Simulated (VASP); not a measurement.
# LuP (CsCl type) (Pm-3m) in VASP: notebook

LuP (CsCl type) is run at these levels: LDA; tasks: single point, relaxation of cell and atoms.

Everything below comes from runs of VASP 6.6.1. Logs are shortened: lines on timing, memory, paths and dates and some standing lists are left out, and cuts for length are marked.

## (1) The cell of the first run

Symmetry: Pm-3m, No. 221, cubic system. Conventional cell: a = 3.316 Å, b = 3.316 Å, c = 3.316 Å, α = 90.00°, β = 90.00°, γ = 90.00°. Lu (site symmetry m-3m) has 8 P at 2.87 Å and 6 Lu at 3.32 Å within 3.8 Å. Within 3.8 Å of P (site symmetry m-3m) lie 8 Lu at 2.87 Å and 6 P at 3.32 Å.

## (2) Single point, LDA

Contents of INCAR:

```
SYSTEM = LuP
ALGO = Normal
EDIFF = 1E-7
ENCUT = 520
GGA = CA
ISIF = 2
ISMEAR = -1
LASPH = .TRUE.
LCHARG = .FALSE.
LREAL = .FALSE.
LWAVE = .FALSE.
NBANDS = 22
NELM = 100
PREC = Accurate
SIGMA = 0.1
```

Contents of KPOINTS:

```
k-points
0
G
  12 12 12
  0 0 0
```

Contents of POSCAR:

```
LuP
1.0
    3.3155889828      0.0000000000      0.0000000000
    0.0000000000      3.3155889828      0.0000000000
    0.0000000000      0.0000000000      3.3155889828
Lu P
1 1
Direct
    0.0000000000      0.0000000000      0.0000000000
    0.5000000000      0.5000000000      0.5000000000
```

Potentials or basis: VASP PAW PBE potentials, release 64 (Lu, P).

Launch:

```
> cat potpaw_PBE.64/Lu/POTCAR potpaw_PBE.64/P/POTCAR > POTCAR
> mpirun -np 1 vasp_std > vasp.out
```

OUTCAR:

```text
SYSTEM = LuP
   EDIFF = 1E-7
   ENCUT = 520
   GGA = CA
   ISIF = 2
   ISMEAR = -1
   LASPH = .TRUE.
   LREAL = .FALSE.
   NELM = 100
   PREC = Accurate

 ion  position               nearest neighbor table
   1  0.000  0.000  0.000-   2 2.87   2 2.87   2 2.87   2 2.87   2 2.87   2 2.87   2 2.87   2 2.87

   2  0.500  0.500  0.500-   1 2.87   1 2.87   1 2.87   1 2.87   1 2.87   1 2.87   1 2.87   1 2.87

  LATTYP: Found a simple cubic cell.
 ALAT       =     3.3155889828

  Lattice vectors:

 A1 = (   3.3155889828,   0.0000000000,   0.0000000000)
 A2 = (   0.0000000000,   3.3155889828,   0.0000000000)
 A3 = (   0.0000000000,   0.0000000000,   3.3155889828)

Analysis of symmetry for initial positions (statically):
=====================================================================
 Subroutine PRICEL returns:
 Original cell was already a primitive cell.

 Routine SETGRP: Setting up the symmetry group for a
 simple cubic supercell.

 Subroutine GETGRP returns: Found 48 space group operations
 (whereof 48 operations were pure point group operations)
 out of a pool of 48 trial point group operations.

The static configuration has the point symmetry O_h .

Analysis of symmetry for dynamics (positions and initial velocities):
=====================================================================
 Subroutine PRICEL returns:
 Original cell was already a primitive cell.

 Routine SETGRP: Setting up the symmetry group for a
 simple cubic supercell.

 Subroutine GETGRP returns: Found 48 space group operations
 (whereof 48 operations were pure point group operations)
 out of a pool of 48 trial point group operations.

The dynamic configuration has the point symmetry O_h .

 Subroutine INISYM returns: Found 48 space group operations
 (whereof 48 operations are pure point group operations),
 and found     1 'primitive' translations

----------------------------------------------------------------------------------------

                                     Primitive cell

  volume of cell :      36.4487

  direct lattice vectors                    reciprocal lattice vectors
     3.315588983  0.000000000  0.000000000     0.301605538  0.000000000  0.000000000
     0.000000000  3.315588983  0.000000000     0.000000000  0.301605538  0.000000000
     0.000000000  0.000000000  3.315588983     0.000000000  0.000000000  0.301605538

  length of vectors
[... 78 lines left out ...]
   LSORBIT =      F    spin-orbit coupling
   LASPH  =      T    aspherical Exc in radial PAW
   ENCUT  =  520.0 eV  38.22 Ry    6.18 a.u.   6.16  6.16  6.16*2*pi/ulx,y,z
   NELM   =    100;   NELMIN=  2; NELMDL= -5     # of ELM steps
   EDIFF  = 0.1E-06   stopping-criterion for ELM
   LREAL  =      F    real-space projection
   EDIFFG = 0.1E-05   stopping-criterion for IOM
   NSW    =      0    number of steps for IOM
   IBRION =     -1    ionic relax: 0-MD 1-quasi-New 2-CG
   NFREE  =      0    steps in history (QN), initial steepest desc. (CG)
   ISIF   =      2    stress and relaxation
   ISYM   =      2    0-nonsym 1-usesym 2-fastsym
   POTIM  = 0.5000    time-step for ionic-motion
   TEBEG  =    0.0;   TEEND  =   0.0 temperature during run
   PSTRESS=    0.0 pullay stress
   NELECT =      30.0000    total number of electrons
   NUPDOWN=      -1.0000    fix difference up-down
   EMIN   =  10.00;   EMAX   =-10.00  energy-range for DOS
   EFERMI =   0.00;   METHOD = LEGACY
   ISMEAR =    -1;   SIGMA  =   0.10  broadening in eV -4-tet -1-fermi 0-gaus
   EFERMI_NEDOS =   21; number of points for ismear=-14 and -15
   IALGO  =     38    algorithm
   IMIX   =      4    mixing-type and parameters
     AMIX     =   0.40;   BMIX     =  1.00
     AMIX_MAG =   1.60;   BMIX_MAG =  1.00
  volume/ion in A,a.u.               =      18.22       122.98
  Fermi-wavevector in a.u.,A,eV,Ry     =   1.534221  2.899257 32.025853  2.353834
  Thomas-Fermi vector in A             =   2.641179
   LORBIT       =      0    0 simple, 1 ext, 2 COOP (PROOUT), +10 PAW based schemes
   GGA     = CA    functional components
   LHFCALC =     F    Hartree Fock is set to
   AEXX    =    0.0000 exact exchange contribution
   IVDW    =     0    specifies the selected vdW correction
   LEPSILON=     F    determine dielectric tensor
   LRPA    =     F    only Hartree local field effects (RPA)
 non-spin polarized calculation
  energy-cutoff  :      520.00
  volume of cell :       36.45
 maximum number of plane-waves:      1021
 NGX is ok and might be reduce to    28
   NGX = 13   NGY = 13   NGZ = 13

 number of electron      29.9999986 magnetization

 Free energy of the ion-electron system (eV)
  ---------------------------------------------------
  ext. energy  EPLUGINS =         0.00000000
  ---------------------------------------------------
  free energy    TOTEN  =       -13.36707879 eV

  energy without entropy =      -13.33338753  energy(sigma->0) =      -13.35023316

 E-fermi :   5.5559     XC(G=0): -12.0808

 val. band max:        5.5536095874   @ k =   0.1667   0.0000   0.0000
 cond. band min:       5.5773698803   @ k =   0.1667   0.0833   0.0000
 fundamental gap:      0.0237602929
 Fermi energy:         5.5559352042

 k-point     1 :       0.0000    0.0000    0.0000
  band No.  band energies     occupation
      1     -50.2456      2.00000
      2     -20.9773      2.00000
      3     -20.9773      2.00000
      4     -20.9773      2.00000
      5      -6.6572      2.00000
      6       0.6017      2.00000
[... 589 lines left out ...]
     21      12.4805      0.00000
     22      15.6488      0.00000

 [... further k-points ...]

------------------------ aborting loop because EDIFF is reached ----------------------------------------

  FORCE on cell =-STRESS in cart. coord.  units (eV):
  Direction    XX          YY          ZZ          XY          YZ          ZX
  --------------------------------------------------------------------------------------
  -------------------------------------------------------------------------------------
  Total        0.1801962      0.1801962      0.1801962     -0.0000000      0.0000000     -0.0000000
  in kB        7.9208932      7.9208932      7.9208932     -0.0000000      0.0000000     -0.0000000
  external PRESSURE =       7.9208932 kB  Pullay stress =       0.0000000 kB

 VOLUME and BASIS-vectors are now :
 -----------------------------------------------------------------------------
  energy-cutoff  :      520.00
  volume of cell :       36.45
      direct lattice vectors                 reciprocal lattice vectors
     3.315588983  0.000000000  0.000000000     0.301605538  0.000000000  0.000000000
     0.000000000  3.315588983  0.000000000     0.000000000  0.301605538  0.000000000
     0.000000000  0.000000000  3.315588983     0.000000000  0.000000000  0.301605538

 POSITION                                       TOTAL-FORCE (eV/Angst)
 -----------------------------------------------------------------------------------
      0.00000      0.00000      0.00000         0.000000      0.000000      0.000000
      1.65779      1.65779      1.65779         0.000000      0.000000      0.000000
 -----------------------------------------------------------------------------------
    total drift:                               -0.000000     -0.000000     -0.000000

  FREE ENERGIE OF THE ION-ELECTRON SYSTEM (eV)
  ---------------------------------------------------
  free  energy   TOTEN  =       -13.3670787923 eV

  energy  without entropy=      -13.3333875330  energy(sigma->0) =      -13.35023316
```

OSZICAR:

```text
N       E                     dE             d eps       ncg     rms          rms(c)
DAV:   1     0.127520441815E+03    0.12752E+03   -0.12188E+04  4900   0.449E+03
DAV:   2    -0.315563378395E+01   -0.13068E+03   -0.12391E+03  4274   0.473E+02
DAV:   3    -0.135262026719E+02   -0.10371E+02   -0.10172E+02  4274   0.828E+01
DAV:   4    -0.139116242408E+02   -0.38542E+00   -0.38361E+00  5156   0.148E+01
DAV:   5    -0.139231578945E+02   -0.11534E-01   -0.11530E-01  4710   0.238E+00    0.656E+00
DAV:   6    -0.133943261152E+02    0.52883E+00   -0.13488E+00  5944   0.458E+01    0.319E+00
DAV:   7    -0.133754839772E+02    0.18842E-01   -0.22631E-01  5376   0.547E+00    0.149E+00
DAV:   8    -0.133671119010E+02    0.83721E-02   -0.27810E-02  5990   0.204E+00    0.118E-01
DAV:   9    -0.133670080346E+02    0.10387E-03   -0.20843E-03  5814   0.106E+00    0.933E-02
DAV:  10    -0.133670823840E+02   -0.74349E-04   -0.35368E-04  5500   0.230E-01    0.241E-02
DAV:  11    -0.133670793776E+02    0.30064E-05   -0.27312E-05  5434   0.418E-02    0.860E-03
DAV:  12    -0.133670789559E+02    0.42167E-06   -0.47466E-06  5450   0.237E-02    0.338E-03
DAV:  13    -0.133670788111E+02    0.14486E-06   -0.54193E-07  5206   0.607E-03    0.127E-03
DAV:  14    -0.133670787923E+02    0.18791E-07   -0.43091E-08  2476   0.219E-03
   1 F= -.13367079E+02 E0= -.13350233E+02  d E =-.336913E-01
```

stdout:

```text
POSCAR found type information on POSCAR LuP
 POSCAR found :  2 types and       2 ions
 scaLAPACK will be used
 -----------------------------------------------------------------------------
|                                                                             |
|                                                                             |
|     You enforced a specific xc type in the INCAR file but a different       |
|     I HOPE YOU KNOW WHAT YOU ARE DOING!                                     |
|                                                                             |
 -----------------------------------------------------------------------------

 LDA part: xc-table for (Slater(with rela. corr.)+CA(PZ))
 , standard interpolation
 POSCAR, INCAR and KPOINTS ok, starting setup
 FFT: planning ... GRIDC
 FFT: planning ... GRID_SOFT
 FFT: planning ... GRID
 WAVECAR not read
 entering main loop
```

Run time: 2 min. Hardware: 1 thread of Intel Xeon 8259CL, shared host; peak memory 0.2 GiB.

Results:

```yaml
Free_energy: -13.3671 eV
Pressure: 0.8 GPa
Band_gap_on_the_k_mesh: zero (bands 15 and 16 overlap by 0.83 eV)
```

Levels at points of the mesh, in eV from the Fermi level:
```
           k point  band 12  band 13  band 14  band 15  band 16  band 17  band 18  band 19
(0.00, 0.00, 0.00)    -4.89    -1.06    -1.06     0.40     0.40     0.40     4.23     4.85
(0.50, 0.00, 0.00)    -4.87    -4.87    -0.99    -0.99     0.33     5.61     5.63     6.30
(0.50, 0.50, 0.00)    -4.87    -3.37    -3.37    -1.34     1.64     2.34     2.34     3.81
(0.50, 0.50, 0.50)    -4.82    -4.82    -4.82    -4.72     4.14     4.14     4.14     7.57
```

Caveat: the PAW data sets were made with another functional, which shifts forces and pressure a little; spin-orbit coupling is left out, which moves the levels of the heavy elements.

(Part 1 of 2 ends here.)
